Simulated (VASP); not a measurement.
# LiMoO3 (Pm-3m) in VASP: further runs

Runs on LiMoO3. Level: PBEsol. Tasks: single point.

Everything below comes from runs of VASP 6.6.1. Logs are shortened: lines on timing, memory, paths and dates and some standing lists are left out, and cuts for length are marked.

### Step 1. Starting point

Symmetry: Pm-3m, No. 221, cubic system. Conventional cell: a = 3.840 Å, b = 3.840 Å, c = 3.840 Å, α = 90.00°, β = 90.00°, γ = 90.00°. Around Li (site symmetry m-3m) lie 12 O at 2.72 Å. Mo (site symmetry m-3m) is surrounded by 6 O at 1.92 Å. O (site symmetry 4/mmm) is surrounded by 2 Mo at 1.92 Å.

The cell was built by a generator and needn't be a form met in nature.

### Step 2. Single point, PBEsol, collinear spin, typed start

INCAR reads:

```
PREC = Accurate ; ENCUT = 520
EDIFF = 1E-6 ; ISMEAR = -1
SIGMA = 0.05 ; LREAL = False
LASPH = True ; NELM = 150
ALGO = Normal ; ISIF = 2
LWAVE = False ; LCHARG = False
ISPIN = 2 ; MAGMOM = 0 1 0 0 0
LORBIT = 11 ; LMAXMIX = 4
GGA = PS ; NBANDS = 30
```

KPOINTS reads:

```
regular mesh
0
Gamma
  7 7 7
```

POSCAR reads:

```
LiMoO3
1.0
    3.8403228459      0.0000000000      0.0000000000
    0.0000000000      3.8403228459      0.0000000000
    0.0000000000      0.0000000000      3.8403228459
Li Mo O
1 1 3
Direct
    0.0000000000      0.0000000000      0.0000000000
    0.5000000000      0.5000000000      0.5000000000
    0.5000000000      0.5000000000      0.0000000000
    0.0000000000      0.5000000000      0.5000000000
    0.5000000000      0.0000000000      0.5000000000
```

Potentials or basis: VASP PAW PBE potentials, release 64 (Li_sv, Mo_sv, O).

Started as:

```sh
$ cat potpaw_PBE.64/Li_sv/POTCAR potpaw_PBE.64/Mo_sv/POTCAR potpaw_PBE.64/O/POTCAR > POTCAR
$ mpirun -np 1 vasp_std > vasp.out
```

OUTCAR:

```text
PREC = Accurate
   ENCUT = 520
   EDIFF = 1E-6
   ISMEAR = -1
   LREAL = False
   LASPH = True
   NELM = 150
   ISIF = 2
   ISPIN = 2
   LORBIT = 11
   GGA = PS

 ion  position               nearest neighbor table
   1  0.000  0.000  0.000-
   2  0.500  0.500  0.500-   3 1.92   4 1.92   5 1.92   3 1.92   5 1.92   4 1.92
   3  0.500  0.500  0.000-   2 1.92   2 1.92
   4  0.000  0.500  0.500-   2 1.92   2 1.92
   5  0.500  0.000  0.500-   2 1.92   2 1.92

  LATTYP: Found a simple cubic cell.
 ALAT       =     3.8403228459

  Lattice vectors:

 A1 = (   3.8403228459,   0.0000000000,   0.0000000000)
 A2 = (   0.0000000000,   3.8403228459,   0.0000000000)
 A3 = (   0.0000000000,   0.0000000000,   3.8403228459)

Analysis of symmetry for initial positions (statically):
=====================================================================
 Subroutine PRICEL returns:
 Original cell was already a primitive cell.

 Routine SETGRP: Setting up the symmetry group for a
 simple cubic supercell.

 Subroutine GETGRP returns: Found 48 space group operations
 (whereof 48 operations were pure point group operations)
 out of a pool of 48 trial point group operations.

The static configuration has the point symmetry O_h .

Analysis of symmetry for dynamics (positions and initial velocities):
=====================================================================
 Subroutine PRICEL returns:
 Original cell was already a primitive cell.

 Routine SETGRP: Setting up the symmetry group for a
 simple cubic supercell.

 Subroutine GETGRP returns: Found 48 space group operations
 (whereof 48 operations were pure point group operations)
 out of a pool of 48 trial point group operations.

The dynamic configuration has the point symmetry O_h .

Analysis of structural, dynamic, and magnetic symmetry:
=====================================================================
 Subroutine PRICEL returns:
 Original cell was already a primitive cell.

 Routine SETGRP: Setting up the symmetry group for a
 simple cubic supercell.

 Subroutine GETGRP returns: Found 48 space group operations
 (whereof 48 operations were pure point group operations)
 out of a pool of 48 trial point group operations.

The overall configuration has the point symmetry O_h .

 Subroutine INISYM returns: Found 48 space group operations
 (whereof 48 operations are pure point group operations),
 and found     1 'primitive' translations

----------------------------------------------------------------------------------------

                                     Primitive cell

  volume of cell :      56.6374

  direct lattice vectors                    reciprocal lattice vectors
     3.840322846  0.000000000  0.000000000     0.260394774  0.000000000  0.000000000
     0.000000000  3.840322846  0.000000000     0.000000000  0.260394774  0.000000000
     0.000000000  0.000000000  3.840322846     0.000000000  0.000000000  0.260394774

  length of vectors
     3.840322846  3.840322846  3.840322846     0.260394774  0.260394774  0.260394774

  position of ions in fractional coordinates (direct lattice)
     0.000000000  0.000000000  0.000000000
     0.500000000  0.500000000  0.500000000
     0.500000000  0.500000000  0.000000000
     0.000000000  0.500000000  0.500000000
     0.500000000  0.000000000  0.500000000

  ion indices of the primitive-cell ions
   primitive index   ion index
                 1           1
                 2           2
                 3           3
                 4           4
                 5           5

----------------------------------------------------------------------------------------

 KPOINTS: regular mesh

Automatic generation of k-mesh.
 Grid dimensions read from file:
 generate k-points for:    7    7    7

 Generating k-lattice:

  Cartesian coordinates                     Fractional coordinates (reciprocal lattice)
     0.037199253  0.000000000  0.000000000     0.142857143  0.000000000  0.000000000
     0.000000000  0.037199253  0.000000000     0.000000000  0.142857143  0.000000000
     0.000000000  0.000000000  0.037199253     0.000000000  0.000000000  0.142857143

  Length of vectors
     0.037199253  0.037199253  0.037199253

  Shift w.r.t. Gamma in fractional coordinates (k-lattice)
     0.000000000  0.000000000  0.000000000

 Subroutine IBZKPT returns following result:
 ===========================================

 Found     20 irreducible k-points:

 Following reciprocal coordinates:
            Coordinates               Weight
  0.000000  0.000000  0.000000      1.000000
  0.142857  0.000000  0.000000      6.000000
  0.285714  0.000000  0.000000      6.000000
  0.428571  0.000000  0.000000      6.000000
  0.142857  0.142857  0.000000     12.000000
  0.285714  0.142857  0.000000     24.000000
[... 12 lines left out ...]
  0.428571  0.428571  0.285714     24.000000
  0.428571  0.428571  0.428571      8.000000
   k-points           NKPTS =     20   k-points in BZ     NKDIM =     20   number of bands    NBANDS=     30
   number of dos      NEDOS =    301   number of ions     NIONS =      5
   total plane-waves  NPLWV =  27000
   dimension x,y,z NGX =    30 NGY =   30 NGZ =   30
   dimension x,y,z NGXF=    60 NGYF=   60 NGZF=   60
   ions per type =               1   1   3
   NGX,Y,Z   is equivalent  to a cutoff of  12.99, 12.99, 12.99 a.u.
   NGXF,Y,Z  is equivalent  to a cutoff of  25.97, 25.97, 25.97 a.u.
 SYSTEM =  unknown system
   PREC   = accura    normal or accurate (medium, high low for compatibility)
   ISTART =      0    job   : 0-new  1-cont  2-samecut
   ICHARG =      2    charge: 1-file 2-atom 10-const
   ISPIN  =      2    spin polarized calculation?
   LNONCOLLINEAR =      F non collinear calculations
   LSORBIT =      F    spin-orbit coupling
   LASPH  =      T    aspherical Exc in radial PAW
   ENCUT  =  520.0 eV  38.22 Ry    6.18 a.u.   7.14  7.14  7.14*2*pi/ulx,y,z
   NELM   =    150;   NELMIN=  2; NELMDL= -5     # of ELM steps
   EDIFF  = 0.1E-05   stopping-criterion for ELM
   LREAL  =      F    real-space projection
   EDIFFG = 0.1E-04   stopping-criterion for IOM
   NSW    =      0    number of steps for IOM
   IBRION =     -1    ionic relax: 0-MD 1-quasi-New 2-CG
   NFREE  =      0    steps in history (QN), initial steepest desc. (CG)
   ISIF   =      2    stress and relaxation
   ISYM   =      2    0-nonsym 1-usesym 2-fastsym
   POTIM  = 0.5000    time-step for ionic-motion
   TEBEG  =    0.0;   TEEND  =   0.0 temperature during run
   PSTRESS=    0.0 pullay stress
   NELECT =      35.0000    total number of electrons
   NUPDOWN=      -1.0000    fix difference up-down
   EMIN   =  10.00;   EMAX   =-10.00  energy-range for DOS
   EFERMI =   0.00;   METHOD = LEGACY
   ISMEAR =    -1;   SIGMA  =   0.05  broadening in eV -4-tet -1-fermi 0-gaus
   EFERMI_NEDOS =   21; number of points for ismear=-14 and -15
   IALGO  =     38    algorithm
   IMIX   =      4    mixing-type and parameters
     AMIX     =   0.40;   BMIX     =  1.00
     AMIX_MAG =   1.60;   BMIX_MAG =  1.00
  volume/ion in A,a.u.               =      11.33        76.44
  Fermi-wavevector in a.u.,A,eV,Ry     =   1.394429  2.635089 26.455611  1.944433
  Thomas-Fermi vector in A             =   2.517979
   LORBIT       =     11    0 simple, 1 ext, 2 COOP (PROOUT), +10 PAW based schemes
   GGA     = PS    functional components
   LHFCALC =     F    Hartree Fock is set to
   AEXX    =    0.0000 exact exchange contribution
   IVDW    =     0    specifies the selected vdW correction
   LEPSILON=     F    determine dielectric tensor
   LRPA    =     F    only Hartree local field effects (RPA)
 spin polarized calculation
  energy-cutoff  :      520.00
  volume of cell :       56.64
 maximum number of plane-waves:      1539
 NGX is ok and might be reduce to    30
   NGX = 15   NGY = 15   NGZ = 15

 number of electron      35.0000021 magnetization      -0.0121735

 number of electron      35.0000021 magnetization       0.0002571

 Free energy of the ion-electron system (eV)
  ---------------------------------------------------
  ext. energy  EPLUGINS =         0.00000000
  ---------------------------------------------------
  free energy    TOTEN  =       -39.53115476 eV

  energy without entropy =      -39.51985168  energy(sigma->0) =      -39.52550322

 E-fermi :   5.4382     XC(G=0): -10.5791

 val. band max:        5.4276312497   @ k =   0.1429   0.1429   0.1429
 cond. band min:       6.1292638382   @ k =   0.2857   0.2857   0.0000
 fundamental gap:      0.7016325885
 Fermi energy:         5.4382296927

 spin component 1

 k-point     1 :       0.0000    0.0000    0.0000
  band No.  band energies     occupation
      1     -57.1815      1.00000
      2     -41.1408      1.00000
      3     -31.3747      1.00000
      4     -31.3747      1.00000
      5     -31.3747      1.00000
      6     -14.3596      1.00000
[... 607 lines left out ...]
      6     -12.6616      1.00000
[... 21 lines left out ...]
     28      16.4813      0.00000
     29      16.8883      0.00000
 Fermi energy:         5.4382296927

 spin component 2

 k-point     1 :       0.0000    0.0000    0.0000
  band No.  band energies     occupation
      1     -57.1813      1.00000
      2     -41.1409      1.00000
      3     -31.3745      1.00000
      4     -31.3745      1.00000
      5     -31.3745      1.00000
      6     -14.3596      1.00000
[... 607 lines left out ...]
      6     -12.6616      1.00000
[... 21 lines left out ...]
     28      16.4813      0.00000
     29      16.8883      0.00000
 [bands above 29 left out]

------------------------ aborting loop because EDIFF is reached ----------------------------------------

  FORCE on cell =-STRESS in cart. coord.  units (eV):
  Direction    XX          YY          ZZ          XY          YZ          ZX
  --------------------------------------------------------------------------------------
  -------------------------------------------------------------------------------------
  Total        0.0703947      0.0703947      0.0703947     -0.0000000     -0.0000000      0.0000000
  in kB        1.9913477      1.9913477      1.9913477     -0.0000000     -0.0000000      0.0000000
  external PRESSURE =       1.9913477 kB  Pullay stress =       0.0000000 kB

 VOLUME and BASIS-vectors are now :
 -----------------------------------------------------------------------------
  energy-cutoff  :      520.00
  volume of cell :       56.64
      direct lattice vectors                 reciprocal lattice vectors
     3.840322846  0.000000000  0.000000000     0.260394774  0.000000000  0.000000000
     0.000000000  3.840322846  0.000000000     0.000000000  0.260394774  0.000000000
     0.000000000  0.000000000  3.840322846     0.000000000  0.000000000  0.260394774

 POSITION                                       TOTAL-FORCE (eV/Angst)
 -----------------------------------------------------------------------------------
      0.00000      0.00000      0.00000         0.000000      0.000000      0.000000
      1.92016      1.92016      1.92016         0.000000      0.000000      0.000000
      1.92016      1.92016      0.00000         0.000000      0.000000      0.000000
      0.00000      1.92016      1.92016         0.000000      0.000000      0.000000
      1.92016      0.00000      1.92016         0.000000      0.000000      0.000000
 -----------------------------------------------------------------------------------
    total drift:                                0.000000      0.000000     -0.000000

  FREE ENERGIE OF THE ION-ELECTRON SYSTEM (eV)
  ---------------------------------------------------
  free  energy   TOTEN  =       -39.5311547630 eV

  energy  without entropy=      -39.5198516801  energy(sigma->0) =      -39.52550322

 total charge

# of ion       s       p       d       tot
------------------------------------------
    1        1.993   0.016   0.000   2.009
    2        2.374   6.371   3.744  12.489
    3        1.566   3.475   0.000   5.041
    4        1.566   3.475   0.000   5.041
    5        1.566   3.475   0.000   5.041
--------------------------------------------------
tot          9.066  16.812   3.744  29.621

 magnetization (x)

# of ion       s       p       d       tot
------------------------------------------
    1       -0.000   0.000   0.000   0.000
    2        0.000   0.000   0.000   0.000
    3       -0.000  -0.000   0.000  -0.000
    4       -0.000  -0.000   0.000  -0.000
    5       -0.000  -0.000   0.000  -0.000
--------------------------------------------------
tot          0.000  -0.000   0.000   0.000
```

Wall time 47 s (1 thread of AMD EPYC 7R43 (Zen 3), shared host); peak memory 0.18 GiB.

What came out:

```yaml
Free_energy: -39.5312 eV
Band_gap_on_the_k_mesh: none (metal or under the smearing width)
Net_moment: 0.00 μB per cell
Valence_electrons_inside_the_program's_atomic_spheres: Li 2.01; Mo 12.49; O 5.04
```

Caveat: the cutoff is under 1.25 times the usual one of these potentials, so pressure, stress and relaxed cells hold a basis-set (Pulay) error; the PAW data sets were made with another functional, which shifts forces and pressure a little.

(Continued in part 2 of 2.)
